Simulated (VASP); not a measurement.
# CdTe (F-43m) under biaxial strain in the (001) plane, part 2 of 2

Strain engineering needs slopes: what does biaxial strain in the (001) plane do to the lattice and the band edges of CdTe?

VASP 6.6.1, plane waves and PAW; the level of theory is named at each step.

So far: The starting structure; Relax the crystal, LDA; Strain along the normal, LDA; Band edges, HSE06.

## (5) The whole series

Hybrid runs start from orbitals of a short LDA run, not shown.

Runs beyond LDA use the data sets made with LDA; this shifts their levels slightly, and their total energies have another zero.

The other members went through these steps as far as the tables show, with the same cutoff and, step by step, the same mesh; 39 runs are not shown. The session took 4.0 core hours (wall time by ranks) on a shared machine.

```
in-plane strain (%)  strain along the normal (%)  in-plane stress, tension positive (GPa)  energy above the unstrained row (meV/atom)  gap on the mesh, LDA (eV)
             -2.000                        2.715                                   -0.923                                       4.072                      0.621
             -1.500                        2.044                                   -0.684                                       2.321                      0.628
             -1.000                        1.369                                   -0.450                                       1.086                      0.634
             -0.500                        0.690                                   -0.223                                       0.299                      0.640
                  0                        0.000                                   -0.003                                       0.000                      0.644
              0.500                       -0.693                                    0.211                                       0.155                      0.608
              1.000                       -1.385                                    0.421                                       0.725                      0.573
              1.500                       -2.069                                    0.632                                       1.746                      0.538
              2.000                       -2.797                                    0.822                                       3.172                      0.505
```

Slopes at zero strain, from cubics through all rows: strain ratio -1.373, stress over strain 44 GPa. For a cubic crystal strained in (001) the ratio is −2C₁₂/C₁₁.

Band edges at HSE06, counted from the valence-band top at Γ, with one row partly withheld:

```
in-plane strain (%)  gap (eV)  conduction band at Γ (eV)  Δ or X valley along z (eV)  Δ or X valley along x (eV)  L valley along [111] (eV)  L valley along [-111] (eV)  second valence level below the top (eV)  third valence level below the top (eV)
             -2.000     1.657                      1.658                       3.279                       3.075                      2.612                       2.612                                    0.000                                   0.185
             -1.500     1.665                      1.665                       3.265                       3.114                      2.634                       2.634                                    0.000                                   0.136
             -1.000     1.671                      1.672                       3.253                       3.153                      2.653                       2.653                                    0.000                                   0.088
             -0.500     1.677                      1.677                       3.241                       3.191                      2.668                       2.668                                    0.000                                   0.043
                  0     1.681                      1.681                       3.229                       3.229                      2.680                       2.680                                    0.000                                   0.000
              0.500     1.643                      1.643                       3.177                       3.225                      2.648                       2.648                                    0.041                                   0.041
              1.000     1.606                      1.606                       3.124                       3.223                      2.615                       2.615                                    0.080                                   0.080
              1.500         ?                          ?                       3.070                       3.222                      2.581                       2.581                                    0.117                                   0.117
              2.000     1.535                      1.535                       3.004                       3.222                      2.546                       2.546                                    0.153                                   0.153
```

Conduction masses, in electron masses:

```
in-plane strain (%)  conduction mass at Γ, along the axis  conduction mass at Γ, across it
             -2.000                                 0.102                            0.102
             -1.500                                 0.103                            0.102
             -1.000                                 0.102                            0.102
             -0.500                                 0.102                            0.102
                  0                                 0.102                            0.102
              0.500                                 0.101                            0.101
              1.000                                 0.100                            0.101
              1.500                                 0.100                            0.100
              2.000                                 0.100                            0.100
```

## (6) Fit and prediction

The quantity to fit is the conduction level at Γ above the mean of the three top valence levels at HSE06: 1.719, 1.711, 1.701, 1.691, 1.681, 1.671, 1.660, 1.637 eV in the rows shown.

A least-squares parabola through the 8 rows shown, with e the strain in %: E = − 7.34e-4 e² − 0.02062 e + 1.681 (eV), r.m.s. residual 1.1e-4 eV.

At e = 1.5 this predicts 1.6486 eV.

## (7) Prediction against calculation

The calculation gives 1.6478 eV, so the prediction is 0.0008 eV too high, more than twice the residual of the fit.

## (8) What came out

```
ratio of normal to in-plane strain                                                                      : -1.373
biaxial modulus                                                                                         : 44 GPa
gap of the unstrained cell, HSE06                                                                       : 1.68 eV
slope at zero strain of the conduction level at Γ above the mean of the three top valence levels, HSE06 : -21 meV per %
error of the predicted row                                                                              : 0.8 meV
valence shear potential |b|, HSE06                                                                      : 1.18 eV
```

In words: As a check, the curvature of the energy gives 44 GPa for the same modulus (energy per volume = M × strain²), 0 % from the slope of the stress. At HSE06 the lowest conduction valley is Γ throughout, and the gap runs between 1.53 and 1.68 eV. Without spin-orbit coupling the three valence levels split by 3|b| times the difference of the strains; the rows within 1 % give |b| = 1.18 eV. Hole masses are left out throughout, since the top bands are degenerate or cross in many series; of conduction masses, those of the Γ, L and (for Si and Ge under (001) strain) Δ valleys are kept where they change by under an eighth between rows. HSE06 ran on a coarser mesh than the semilocal levels. Spin-orbit coupling is left out at HSE06, so the valence splittings there lack it. Δ or X levels are the lowest on their line, refined by a parabola unless they lie at X; the gap is read from all points sampled and can differ from the lowest valley by some meV, or by tens of meV where strain moves the valence top off Γ. Temperature, zero-point motion and excitons are left out.

Wall times in the study that this comes from, which may hold more runs than are used here (VASP, CdTe, 2 atoms, cutoff 450 eV), on shared hosts:

| run | level | k-mesh | hardware | runs | wall time |
| --- | --- | --- | --- | --- | --- |
| cell relaxation | LDA | 8×8×8 | 16 MPI ranks of Intel Xeon Platinum 8259CL at 2.50GHz (Skylake/Cascade Lake) | 2 | 7.8 to 11 s each |
| relaxation of atoms | LDA | 8×8×8 | 4 MPI ranks of Intel Xeon Platinum 8259CL at 2.50GHz (Skylake/Cascade Lake) | 20 | 6.8 to 15 s each |
| SCF | LDA | 4×4×4 | 4 MPI ranks of Intel Xeon Platinum 8259CL at 2.50GHz (Skylake/Cascade Lake) | 8 | 3.6 to 4.2 s each |
| SCF and bands | HSE06 | 4×4×4 | 4 MPI ranks of Intel Xeon Platinum 8259CL at 2.50GHz (Skylake/Cascade Lake) | 9 | 4.3 to 7 min each |

[Lines on the potential files, build, host, timing and source positions are cut from VASP's logs without a mark.]

[Logs are printed without paths, hosts, clocks, repeated set-up lines and the standing remarks that a program may print on its own settings, such as how far it seeks lower states.]

[Hosts, paths, dates, database ids (printed as entryN), source tags and the programs' standing remarks are cut or masked in the printed files.]

[In band tables of VASP the shares of atoms and orbitals are scaled to a sum of 1 inside the atoms' spheres.]
